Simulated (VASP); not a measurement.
Given:

```yaml
crystal:
  lattice:
    - [3.45911, 0.00000, 0.00000]
    - [0.00000, 3.45911, 0.00000]
    - [0.00000, 0.00000, 3.45911]
  atoms:
    - { symbol: Si, position: [0.00000, 0.00000, 0.00000] }
    - { symbol: Ni, position: [0.00000, 0.50000, 0.50000] }
    - { symbol: Ni, position: [0.50000, 0.00000, 0.50000] }
    - { symbol: Ni, position: [0.50000, 0.50000, 0.00000] }
```

Computed with PBEsol GGA, VASP's PBE PAW potentials (set 64) (plane waves; VASP). Settings: 480 eV cut-off, 12×12×12 Γ-centred mesh, first-order Methfessel-Paxton smearing of 0.10 eV, potentials Si Ni.

Each row applies one change to this cell, which was relaxed at other settings and keeps the small stress of the first row; at a fixed cut-off the stress holds a Pulay part, so it need not integrate to ΔE exactly. Stress is in GPa, positive when the cell is compressed.

```json
[
 {"change": "none", "ΔE (meV/atom)": "0.0", "σxx": "0.49", "σyy": "0.49", "σzz": "0.49", "largest shear component, with its sign (GPa)": "0.00", "largest force (eV/Å)": "0.000"},
 {"change": "uniaxial strain of +0.5 % along z", "ΔE (meV/atom)": "0.1", "σxx": "-0.43", "σyy": "-0.43", "σzz": "-1.24", "largest shear component, with its sign (GPa)": "0.00", "largest force (eV/Å)": "0.000"},
 {"change": "uniaxial strain of -0.5 % along z", "ΔE (meV/atom)": "0.4", "σxx": "1.43", "σyy": "1.43", "σzz": "2.25", "largest shear component, with its sign (GPa)": "0.00", "largest force (eV/Å)": "0.000"},
 {"change": "uniaxial strain of +1.0 % along z", "ΔE (meV/atom)": "0.8", "σxx": "-1.31", "σyy": "-1.31", "σzz": "-2.92", "largest shear component, with its sign (GPa)": "0.00", "largest force (eV/Å)": "0.000"},
 {"change": "uniaxial strain of -1.0 % along z", "ΔE (meV/atom)": "1.5", "σxx": "2.43", "σyy": "2.43", "σzz": "4.09", "largest shear component, with its sign (GPa)": "0.00", "largest force (eV/Å)": "0.000"},
 {"change": "uniaxial strain of +1.5 % along z", "ΔE (meV/atom)": "2.0", "σxx": "-2.15", "σyy": "-2.15", "σzz": "-4.55", "largest shear component, with its sign (GPa)": "0.00", "largest force (eV/Å)": "0.000"},
 {"change": "uniaxial strain of -1.5 % along z", "ΔE (meV/atom)": "3.1", "σxx": "3.45", "σyy": "3.45", "σzz": "5.95", "largest shear component, with its sign (GPa)": "0.00", "largest force (eV/Å)": "0.000"},
 {"change": "uniaxial strain of +2.0 % along z", "ΔE (meV/atom)": "?", "σxx": "?", "σyy": "?", "σzz": "?", "largest shear component, with its sign (GPa)": "?", "largest force (eV/Å)": "?"},
 {"change": "uniaxial strain of -2.0 % along z", "ΔE (meV/atom)": "?", "σxx": "?", "σyy": "?", "σzz": "?", "largest shear component, with its sign (GPa)": "?", "largest force (eV/Å)": "?"},
 {"change": "uniaxial strain of +2.5 % along z", "ΔE (meV/atom)": "5.9", "σxx": "-3.73", "σyy": "-3.73", "σzz": "-7.71", "largest shear component, with its sign (GPa)": "0.00", "largest force (eV/Å)": "0.000"},
 {"change": "uniaxial strain of -2.5 % along z", "ΔE (meV/atom)": "8.2", "σxx": "5.61", "σyy": "5.61", "σzz": "9.83", "largest shear component, with its sign (GPa)": "0.00", "largest force (eV/Å)": "0.000"},
 {"change": "uniaxial strain of +3.0 % along z", "ΔE (meV/atom)": "8.6", "σxx": "-4.46", "σyy": "-4.46", "σzz": "-9.23", "largest shear component, with its sign (GPa)": "0.00", "largest force (eV/Å)": "0.000"},
 {"change": "uniaxial strain of -3.0 % along z", "ΔE (meV/atom)": "11.7", "σxx": "6.74", "σyy": "6.74", "σzz": "11.86", "largest shear component, with its sign (GPa)": "0.00", "largest force (eV/Å)": "0.000"}
]
```

### Question
Complete the blanks.

### Answer

- uniaxial strain of +2.0 % along z, ΔE (meV/atom): 3.7
- uniaxial strain of +2.0 % along z, σxx: -2.96
- uniaxial strain of +2.0 % along z, σyy: -2.96
- uniaxial strain of +2.0 % along z, σzz: -6.15
- uniaxial strain of +2.0 % along z, largest shear component, with its sign (GPa): 0.00
- uniaxial strain of +2.0 % along z, largest force (eV/Å): 0.000
- uniaxial strain of -2.0 % along z, ΔE (meV/atom): 5.3
- uniaxial strain of -2.0 % along z, σxx: 4.51
- uniaxial strain of -2.0 % along z, σyy: 4.51
- uniaxial strain of -2.0 % along z, σzz: 7.86
- uniaxial strain of -2.0 % along z, largest shear component, with its sign (GPa): 0.00
- uniaxial strain of -2.0 % along z, largest force (eV/Å): 0.000

Failed runs are left out, and for metals the shear rows, which the mesh's noise covers.

The compound is Ni3Si in the L1_2 structure. The run is not spin-polarised, so no magnetic state was tried.
